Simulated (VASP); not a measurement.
Output of a VASP run:

### OSZICAR
```
       N       E                     dE             d eps       ncg     rms          rms(c)
DAV:   1     0.624948497987E+02    0.62495E+02   -0.84389E+03  5140   0.844E+02
DAV:   2    -0.212437941180E+02   -0.83739E+02   -0.81902E+02  6281   0.203E+02
DAV:   3    -0.246515913224E+02   -0.34078E+01   -0.34020E+01  6778   0.402E+01
DAV:   4    -0.246900099139E+02   -0.38419E-01   -0.38408E-01  6616   0.489E+00
DAV:   5    -0.246908777299E+02   -0.86782E-03   -0.86764E-03  6900   0.631E-01    0.476E+01
DAV:   6    -0.229438541928E+02    0.17470E+01   -0.61095E+00  5959   0.121E+01    0.360E+01
DAV:   7    -0.228810398767E+02    0.62814E-01   -0.15151E+00  6736   0.786E+00    0.421E+00
DAV:   8    -0.228467771818E+02    0.34263E-01   -0.17870E-01  6001   0.275E+00    0.166E+00
DAV:   9    -0.228427492852E+02    0.40279E-02   -0.28169E-02  6659   0.106E+00    0.642E-01
DAV:  10    -0.228428718080E+02   -0.12252E-03   -0.28468E-03  6526   0.322E-01    0.291E-01
DAV:  11    -0.228429643071E+02   -0.92499E-04   -0.40382E-04  6791   0.131E-01    0.386E-01
DAV:  12    -0.228429250670E+02    0.39240E-04   -0.16132E-04  6274   0.710E-02    0.375E-02
DAV:  13    -0.228429274584E+02   -0.23914E-05   -0.76939E-06  6484   0.207E-02    0.600E-03
DAV:  14    -0.228429276004E+02   -0.14200E-06   -0.30920E-07  4873   0.429E-03
   1 F= -.22842928E+02 E0= -.22842928E+02  d E =-.675832E-13
```

OUTCAR:
```
------------------------ aborting loop because EDIFF is reached ----------------------------------------
  FORCE on cell =-STRESS in cart. coord.  units (eV):
  Direction    XX          YY          ZZ          XY          YZ          ZX
  --------------------------------------------------------------------------------------
  Total       -0.5255748     -0.3354118     -0.1751526      0.0202660     -0.2969133      0.0023287
  in kB      -12.4636200     -7.9540457     -4.1536143      0.4805928     -7.0410808      0.0552232
  external PRESSURE =      -8.1904267 kB  Pullay stress =       0.0000000 kB
  volume of cell :       67.56
      direct lattice vectors                 reciprocal lattice vectors
     1.822260000 -3.156247000  0.000000000     0.274384555 -0.158415992  0.000000000
     1.822260000  3.156247000  0.000000000     0.274384555  0.158415992  0.000000000
     0.000000000  0.000000000  5.873400000     0.000000000  0.000000000  0.170259134
  FREE ENERGIE OF THE ION-ELECTRON SYSTEM (eV)
  ---------------------------------------------------
  free  energy   TOTEN  =       -22.8429276004 eV

  energy  without entropy=      -22.8429276004  energy(sigma->0) =      -22.84292760
```
(Selected blocks of OUTCAR.)

**POSCAR**
```
HfS2
1
    1.8222600000    -3.1562470000     0.0000000000
    1.8222600000     3.1562470000     0.0000000000
    0.0000000000     0.0000000000     5.8734000000
Hf S
1 2
Direct
 -0.0021560000   0.0216880000   0.0002690000
  0.3354640000   0.6596150000   0.2503130000
  0.6666910000   0.3186970000   0.7494180000
```

### Question
Reconstruct the remaining input files.

### Answer
Several could match; the one computed here: the input of the run itself, PBE GGA, plane waves, VASP's PBE PAW potentials (set 64).

**INCAR**
```
SYSTEM = HfS2
PREC = Accurate
ENCUT = 300
EDIFF = 1E-6
NELM = 100
ALGO = Normal
LREAL = .FALSE.
LASPH = .TRUE.
ISMEAR = -1
SIGMA = 0.01
GGA = PE
LMAXMIX = 6
LWAVE = .FALSE.
LCHARG = .FALSE.
ISIF = 2
```

KPOINTS:
```
kpoints
0
Gamma
8 8 5
```

POTCAR, in this order: Hf_pv S (PBE.64 set). Program: vasp_std.

At this cut-off the stress carries a Pulay error, which pulls relaxed volumes low.

The structure is a typed HfS2 crystal (P-3m1). The cell was not relaxed at this level, atoms are displaced from their ideal sites.
